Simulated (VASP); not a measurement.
```xyz
2
Lattice="0.0000 3.2773 3.2773 3.2773 0.0000 3.2773 3.2773 3.2773 0.0000" Properties=species:S:1:pos:R:3 pbc="T T T"
Sn     0.0000     0.0000     0.0000
Sn     1.6386     1.6386     1.6386
```

All values below come from AM05 GGA, VASP's PBE PAW potentials (set 64) (plane waves; VASP). Numerical set-up: 520 eV cut-off, 11×11×11 Γ-centred mesh, tetrahedra with Blöchl corrections, potentials Sn_d.

Unless said otherwise, spin-orbit coupling is left out, though it shifts the bands of the heavy elements here.

Q: What does the run give for the energy per atom (σ→0), band gap (on the k-mesh) with the smallest direct gap where there is one?

A: 
```json
{
  "band gap (on the k-mesh)": "none (metal, semimetal or under 0.01 eV)",
  "energy per atom (σ→0)": "-3.966 eV/atom"
}
```

The compound is Sn in the diamond structure, grey tin, stable below 13 °C. It was relaxed first.
